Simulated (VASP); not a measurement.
Energy against volume of ZrN (rock salt). These are PBE GGA with D3 dispersion (Becke-Johnson damping), VASP's PBE PAW potentials (set 64) (plane waves; VASP) values and carry that method's errors.

```json
[
 {"V (Å³/atom)": "11.142", "E (eV/atom)": "-10.57041"},
 {"V (Å³/atom)": "11.497", "E (eV/atom)": "-10.60083"},
 {"V (Å³/atom)": "11.853", "E (eV/atom)": "-10.61063"},
 {"V (Å³/atom)": "12.209", "E (eV/atom)": "-10.60288"},
 {"V (Å³/atom)": "12.564", "E (eV/atom)": "-10.58015"}
]
```

### Question
Fit a third-order Birch-Murnaghan equation of state.

### Answer

volume per atom: 11.86 Å³/atom
bulk modulus: 262 GPa
pressure derivative of the bulk modulus: 4.33
lattice constant a: 0.4561 nm

The compound is ZrN in the rock salt structure. It was relaxed first.
